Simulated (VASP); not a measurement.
These are LDA (Ceperley-Alder, Perdew-Zunger), VASP's LDA PAW potentials (set 64) (plane waves; VASP 6.6.1) values and carry that method's errors.

VASP ran on this input.

### KPOINTS
```
Automatic mesh
0
Gamma
10 10 10
0 0 0
```

INCAR:
```
LCHARG  =  .False.
LMAXMIX  =  6
NELM  =  100   # most electronic steps
SIGMA  =  0.1
EDIFF  =  1E-6   # SCF stop (eV)
ISIF  =  3   # ions, shape and volume
ENCUT  =  500
IBRION  =  2
ALGO  =  Normal
NSW  =  40
LREAL  =  .False.   # projection in real space or not
LWAVE  =  .False.
ISMEAR  =  1
LASPH  =  .True.   # aspherical one-centre terms
PREC  =  Accurate
EDIFFG  =  -0.02   # ionic stop
SYSTEM  =  HgSe
```

**POSCAR**
```
HgSe
1
    0.0000000000     3.0400000000     3.0400000000
    3.0400000000     0.0000000000     3.0400000000
    3.0400000000     3.0400000000     0.0000000000
Hg Se
1 1
Direct
  0.0000000000   0.0000000000   0.0000000000
  0.2500000000   0.2500000000   0.2500000000
```

POTCAR, in this order: Hg Se (LDA.64 set). Program: vasp_std.

Unless said otherwise, spin-orbit coupling is left out, though it shifts the bands of the heavy elements here.

Problem. Estimate the energy per atom (σ→0), band gap (on the k-mesh).

Solution. 
| Item | Result |
|---|---|
| energy per atom (σ→0) | -2.747 eV/atom |
| band gap (on the k-mesh) | none (metal, semimetal or under 0.01 eV) |

**OSZICAR**
```
...
DAV:   7    -0.549770298197E+01    0.16174E-01   -0.12810E-01  1297   0.305E+00    0.267E+00
DAV:   8    -0.549430879832E+01    0.33942E-02   -0.18063E-02  1262   0.198E+00    0.215E-01
DAV:   9    -0.549398154828E+01    0.32725E-03   -0.18670E-03  1412   0.706E-01    0.625E-02
DAV:  10    -0.549396691618E+01    0.14632E-04   -0.12254E-04  1297   0.121E-01    0.306E-02
DAV:  11    -0.549396941758E+01   -0.25014E-05   -0.53896E-05  1387   0.103E-01    0.245E-02
DAV:  12    -0.549396578073E+01    0.36368E-05   -0.12259E-05  1365   0.548E-02    0.555E-03
DAV:  13    -0.549396582742E+01   -0.46688E-07   -0.63884E-07   636   0.604E-03
   1 F= -.54939658E+01 E0= -.54940370E+01  d E =-.549397E+01
```

The compound is HgSe in the zinc blende structure. Ions and cell were free to relax, but the starting structure already met the stopping criterion, so the run ended after one ionic step with the cell unchanged.
